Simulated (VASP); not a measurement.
Given, a cell already under a pressure of about 5 GPa:

```
CELL_PARAMETERS angstrom
      4.08684     0.00000     0.00000
      0.00000     4.08684     0.00000
      0.00000     0.00000     4.08684
ATOMIC_POSITIONS crystal
  Ca 0.00000 0.00000 0.00000
  B  0.79910 0.50000 0.50000
  B  0.50000 0.20090 0.50000
  B  0.50000 0.79910 0.50000
  B  0.20090 0.50000 0.50000
  B  0.50000 0.50000 0.79910
  B  0.50000 0.50000 0.20090
```

These are PBEsol GGA, VASP's PBE PAW potentials (set 64) (plane waves; VASP) values and carry that method's errors. Run with 620 eV cut-off, 6×6×6 Γ-centred mesh, Gaussian smearing of 0.050 eV, potentials Ca_sv B.

Energy and stress use the plane-wave basis of the starting cell.

The ions, cell shape and volume at an external pressure of 10.0 GPa are relaxed. Give the cell that the relaxation ends in.

```
CELL_PARAMETERS angstrom
      4.04909     0.00000     0.00000
      0.00000     4.04909     0.00000
      0.00000     0.00000     4.04909
ATOMIC_POSITIONS crystal
  Ca 0.00000 0.00000 0.00000
  B  0.79953 0.50000 0.50000
  B  0.50000 0.20047 0.50000
  B  0.50000 0.79953 0.50000
  B  0.20047 0.50000 0.50000
  B  0.50000 0.50000 0.79953
  B  0.50000 0.50000 0.20047
```
Space group Pm-3m (221), at a tolerance of 0.03 Å.

How do energy and volume change from the first to the last step?

The energy (σ→0) changes by +12.4 meV/atom and the volume by -2.7 %, in 5 ionic steps.

The compound is CaB6 in the cab6 structure. This run relaxes it under an external pressure of 10 GPa. Symmetry was kept, so distortions that lower it aren't found.
